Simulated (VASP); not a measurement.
Input:

```yaml
crystal:
  lattice:
    - [3.49264, 0.00000, 0.00000]
    - [-1.74632, 3.02471, 0.00000]
    - [0.00000, 0.00000, 11.23759]
  atoms:
    - { symbol: Lu, position: [0.97558, 0.98419, 0.99958] }
    - { symbol: Lu, position: [0.99146, 0.99746, 0.50645] }
    - { symbol: Lu, position: [0.35613, 0.67214, 0.24705] }
    - { symbol: Lu, position: [0.67683, 0.34620, 0.74692] }
```

These are PBE GGA, VASP's PBE PAW potentials (set 64) (plane waves; VASP) values and carry that method's errors. Run with 300 eV cut-off, 5×5×2 Γ-centred mesh, Gaussian smearing of 0.10 eV, potentials Lu_3.

Task: Estimate the energy per atom (σ→0), largest force, band gap (on the k-mesh) with the smallest direct gap where there is one.

Result: 
band gap (on the k-mesh): none (metal, semimetal or under 0.01 eV)
energy per atom (σ→0): -4.411 eV/atom
largest force: 0.382 eV/Å

Only differences to runs with the same potentials and settings are physical.

The structure was generated: Lu was put into an ordered model structure, which need not be its known phase. The cell was not relaxed at this level, atoms are displaced from their ideal sites. The k-mesh is coarse (spacing up to 0.42 per Å, 2π included), so the numbers may not be converged in it.
